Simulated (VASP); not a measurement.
Data:

```xyz
18
Lattice="6.8297 0.0000 0.0000 0.0000 2.7882 0.0000 0.0000 0.0000 29.6928" Properties=species:S:1:pos:R:3 pbc="T T T"
Pd     4.5940     0.6971     8.1256
Pd     0.0172     2.0912     8.8193
Pd     2.2731     0.6971     9.5322
Pd     4.5296     2.0912    10.4725
Pd     0.0043     0.6971    11.2237
Pd     2.2614     2.0912    12.0158
Pd     4.5403     0.6971    12.8557
Pd     6.8223     2.0912    13.6368
Pd     2.2693     0.6971    14.4332
Pd     4.5604     2.0912    15.2596
Pd     0.0074     0.6971    16.0560
Pd     2.2894     2.0912    16.8371
Pd     4.5682     0.6971    17.6770
Pd     6.8254     2.0912    18.4691
Pd     2.3001     0.6971    19.2203
Pd     4.5566     2.0912    20.1606
Pd     6.8125     0.6971    20.8735
Pd     2.2357     2.0912    21.5672
```

Level of theory: PBE GGA, VASP's PBE PAW potentials (set 64) (plane waves; VASP 6.6.1). Settings: PREC = Normal, LREAL = Auto, 400 eV cut-off, 4×10×1 Γ-centred mesh, first-order Methfessel-Paxton smearing of 0.10 eV, potentials Pd.

Problem. Predict the energy per atom (σ→0), band gap (on the k-mesh) with the smallest direct gap where there is one.

Solution. 
| Property | Value |
|---|---|
| band gap (on the k-mesh) | none (metal, semimetal or under 0.01 eV) |
| energy per atom (σ→0) | -5.017 eV/atom |

Total energies compare only between runs with the same potentials, cut-off and functional.

The cell is a thin slab with vacuum, built from Pd (fcc): (211) face.
